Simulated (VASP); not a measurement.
Computed with PBEsol GGA, VASP's PBE PAW potentials (set 64) (plane waves; VASP 6.6.1).

Input for VASP

**POSCAR**
```
ZnSe
1.0
  0.0000000000   2.5285457595   2.5285457595
  2.5285457595   0.0000000000   2.5285457595
  2.5285457595   2.5285457595   0.0000000000
Zn Se
1 1
Direct
  1.0000000000   1.0000000000   1.0000000000
  0.2500000000   0.2500000000   0.2500000000
```

### INCAR
```
SYSTEM=ZnSe
PREC=Accurate; ENCUT=500; LREAL=.False.
LASPH=.True.
EDIFF=1E-6; NELM=100; ALGO=Normal
LMAXMIX=4
ISMEAR=0; SIGMA=0.05
GGA=PS
IBRION=2; NSW=40; ISIF=3
EDIFFG=-0.02; PSTRESS=450
LWAVE=.False.; LCHARG=.False.
```

File KPOINTS:
```
Automatic
0
Gamma
 9 9 9
0 0 0
```

POTCAR, in this order: Zn Se (PBE.64 set). Program: vasp_std.

The run wrote:

### OSZICAR
```
       N       E                     dE             d eps       ncg     rms          rms(c)
DAV:   1     0.926043368646E+02    0.92604E+02   -0.92740E+03   910   0.171E+03
DAV:   2    -0.207027436328E+00   -0.92811E+02   -0.87913E+02   970   0.298E+02
DAV:   3    -0.583922549372E+01   -0.56322E+01   -0.56043E+01  1100   0.747E+01
DAV:   4    -0.588855337988E+01   -0.49328E-01   -0.49316E-01  1025   0.730E+00
DAV:   5    -0.588876726955E+01   -0.21389E-03   -0.21389E-03  1050   0.473E-01    0.997E+00
DAV:   6    -0.552126189169E+01    0.36751E+00   -0.10531E+00  1095   0.428E+01    0.697E+00
DAV:   7    -0.548134653045E+01    0.39915E-01   -0.35908E-01  1015   0.791E+00    0.285E+00
DAV:   8    -0.547577971885E+01    0.55668E-02   -0.89791E-03  1391   0.212E+00    0.589E-01
DAV:   9    -0.547495163510E+01    0.82808E-03   -0.20171E-03  1060   0.689E-01    0.660E-02
DAV:  10    -0.547491251023E+01    0.39125E-04   -0.35472E-04  1324   0.306E-01    0.421E-02
DAV:  11    -0.547492126420E+01   -0.87540E-05   -0.19862E-05   975   0.552E-02    0.801E-03
DAV:  12    -0.547492198893E+01   -0.72473E-06   -0.15093E-06   758   0.165E-02
   1 F= 0.36063018E+01 E0= 0.36063018E+01  d E =0.360630E+01
```

### OUTCAR
```
------------------------ aborting loop because EDIFF is reached ----------------------------------------
  FORCE on cell =-STRESS in cart. coord.  units (eV):
  Direction    XX          YY          ZZ          XY          YZ          ZX
  --------------------------------------------------------------------------------------
  Total        9.0483199      9.0483199      9.0483199      0.0000000     -0.0000000      0.0000000
  in kB      448.3695189    448.3695189    448.3695189      0.0000000     -0.0000000      0.0000000
  external PRESSURE =      -1.6304811 kB  Pullay stress =     450.0000000 kB
  volume of cell :       32.33
      direct lattice vectors                 reciprocal lattice vectors
     0.000000000  2.528545760  2.528545760    -0.197742120  0.197742120  0.197742120
     2.528545760  0.000000000  2.528545760     0.197742120 -0.197742120  0.197742120
     2.528545760  2.528545760  0.000000000     0.197742120  0.197742120 -0.197742120
  FREE ENERGIE OF THE ION-ELECTRON SYSTEM (eV)
  ---------------------------------------------------
  free  energy   TOTEN  =        -5.4749219889 eV

  energy  without entropy=       -5.4749219889  energy(sigma->0) =       -5.47492199
  enthalpy is  TOTEN    =         3.6063018316 eV   P V=        9.0812238205

 reached required accuracy - stopping structural energy minimisation
```
(Selected blocks of OUTCAR.)

The compound is ZnSe in the zinc blende structure. It was relaxed first under an external pressure of 45 GPa. Zinc blende isn't the stable phase there: ZnSe turns to rocksalt at a much lower pressure, and here the symmetry of the two-atom cell holds it in zinc blende.
